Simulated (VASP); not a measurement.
Given:

```
CELL_PARAMETERS angstrom
      0.00000     2.60440     2.60440
      2.60440     0.00000     2.60440
      2.60440     2.60440     0.00000
ATOMIC_POSITIONS crystal
  Mg 0.01118 0.98629 0.00174
  S  0.48882 0.51371 0.49826
```

Level of theory: PBE GGA, VASP's PBE PAW potentials (set 64) (plane waves; VASP). Settings: 300 eV cut-off, 11×11×11 Γ-centred mesh shifted by (0.5, 0.5, 0.5), Gaussian smearing of 0.050 eV, potentials Mg S.

Q: Give the force on each atom (eV/Å).

A: 
| atom | Fx | Fy | Fz |
|---|---|---|---|
| Mg1 | 0.172 | -0.186 | 0.035 |
| S2 | -0.172 | 0.186 | -0.035 |

Q: Give the stress tensor in GPa (positive for a compressed cell).

A: 
```
 0.88   0.06  -0.01
 0.06   0.96   0.01
-0.01   0.01   0.42
```
The pressure is its mean diagonal, 0.75 GPa.

The structure comes from a computed database's MgS entry; how it stands against other phases isn't given here. The cell was not relaxed at this level, atoms are displaced from their ideal sites.
